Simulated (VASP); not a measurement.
These are PBEsol GGA, VASP's PBE PAW potentials (set 64) (plane waves; VASP 6.6.1) values and carry that method's errors.

VASP input:

### INCAR
```
# general
SYSTEM  = GaN
PREC    = Accurate
ENCUT   = 620   # plane-wave cut-off (eV)
LREAL   = .FALSE.   # projection in real space or not
LASPH   = .TRUE.   # aspherical one-centre terms

# electronic loop
EDIFF   = 1E-6
NELM    = 100   # most electronic steps
ALGO    = Normal   # blocked Davidson
LMAXMIX = 4   # l cut-off of mixed one-centre charges

# smearing
ISMEAR  = 0   # Gaussian
SIGMA   = 0.05   # width (eV)

# functional
GGA     = PS   # PBEsol

# ions
IBRION  = 2   # conjugate gradients
NSW     = 40
ISIF    = 3
EDIFFG  = -0.02   # ionic stop
PSTRESS = 300   # kbar

# output
LWAVE   = .FALSE.
LCHARG  = .FALSE.
```

KPOINTS:
```
Automatic
0
Gamma
  8 8 5
```

File POSCAR:
```
GaN
1.0
  3.0891852865   0.0000000000   0.0000000000
 -1.5445926432   2.6753133458   0.0000000000
  0.0000000000   0.0000000000   5.0352276205
Ga N
2 2
direct
  0.3333330000   0.6666670000   0.9993085699
  0.6666670000   0.3333330000   0.4993085699
  0.3333330000   0.6666670000   0.3756914301
  0.6666670000   0.3333330000   0.8756914301
```

POTCAR, in this order: Ga_d N (PBE.64 set). Program: vasp_std.

Energy and stress use the plane-wave basis of the starting cell.

Q: Predict the energy per atom (σ→0), volume per atom.

A: 
The energy per atom (σ→0) is -6.459 eV/atom and the volume per atom comes out as 10.05 Å³/atom.

OSZICAR:
```
...
DAV:   4    -0.258458893036E+02    0.70021E-02   -0.87330E-02  1320   0.300E+00    0.556E-01
DAV:   5    -0.258414999846E+02    0.43893E-02   -0.35570E-03  2060   0.568E-01    0.462E-01
DAV:   6    -0.258341972714E+02    0.73027E-02   -0.86214E-03  1664   0.183E+00    0.719E-02
DAV:   7    -0.258341281579E+02    0.69114E-04   -0.82784E-04  1970   0.461E-01    0.442E-02
DAV:   8    -0.258341204050E+02    0.77529E-05   -0.13456E-04  2396   0.141E-01    0.170E-02
DAV:   9    -0.258341189182E+02    0.14868E-05   -0.13968E-05  2334   0.873E-02    0.223E-03
DAV:  10    -0.258341194754E+02   -0.55717E-06   -0.58672E-06  1716   0.233E-02
   3 F= -.18304760E+02 E0= -.18304760E+02  d E =-.466118E-01
```

The structure was generated: GaN was put into the wurtzite type (P6_3mc), its known phase at ambient pressure. This run relaxes it under an external pressure of 30 GPa, so F and E0 in the last OSZICAR line are enthalpies that include the pV term; the energy per atom given above leaves it out. Symmetry was kept, so distortions that lower it aren't found.
